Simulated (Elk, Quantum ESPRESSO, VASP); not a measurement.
# Code comparison for ErPd (Pm-3m, 2 atoms in the cell)

Self-consistent single point, at a second geometry (lattice scaled by 0.98). First geometry:

```yaml
crystal:
  lattice:
    - [3.52730, 0.00000, 0.00000]
    - [0.00000, 3.52730, 0.00000]
    - [0.00000, 0.00000, 3.52730]
  atoms:
    - { symbol: Er, position: [0.00000, 0.00000, 0.00000] }
    - { symbol: Pd, position: [0.50000, 0.50000, 0.50000] }
```
(The runs started spin-polarised and ended ferromagnetic, with the moment on Er.)

Shared settings, as Quantum ESPRESSO writes them: occupations = smearing; smearing = gaussian; degauss = 0.0073499 Ry; nspin = 2; K_POINTS = automatic 8 8 8 0 0 0. Potentials and cutoffs stand in the table.

```tsv
code	model	ΔF from the first geometry (meV/atom)	pressure (GPa)	size of the net moment (μB/atom)	cutoff
Quantum ESPRESSO	PBEsol, SSSP 1.1.2 efficiency (PBE) pseudopotentials	-33.4	-1.97	1.22	60 Ry
VASP	PBEsol, VASP's PBE PAW potentials (set 64)	-27.1	-2.18	1.25	300 eV
Elk	PBEsol, all-electron FP-LAPW, Elk's shipped species files, default APW+lo basis	–	–	1.22	rgkmax 7
```

For VASP (by 1.2 GPa) the energy change implies a higher mean pressure, against the two pressures, than for the other programs: a sign of finite-basis (Pulay) stress.

A dash marks a value that a program does not give, or that is left out as unsure.

On Quantum ESPRESSO's run: spin-orbit coupling is off. With one magnetic atom in the cell only a parallel order is possible. With U or open f shells several self-consistent states can exist. The f electrons are in the valence without U or exact exchange, which can misplace them near the Fermi level. Spin-orbit terms, which matter for f shells, are left out.

The spread over the programs that give each value: ΔF from the first geometry within 6.3 meV/atom; pressure within 0.21 GPa; size of the net moment within 0.03 μB/atom.

Elk treats all electrons, but the usual bases taken here (sphere radii, linearisation, local orbitals, empty states) were not tested for convergence, so the values are no reference for the others.

VASP's run is marked for a possible Pulay error in its stress at this cutoff; no cutoff test was made.

The starting cell comes from a database of computed structures (which also holds hypothetical and non-ambient phases and stackings), without a prior relaxation at this level. Its lattice was rescaled by a random factor within 2.5 % of one. For this run, on top of that: lattice scaled by 0.98.

Left out of this page: unnamed code (with a known weakness of the program); FLEUR (not drawn, or without a comparable value).
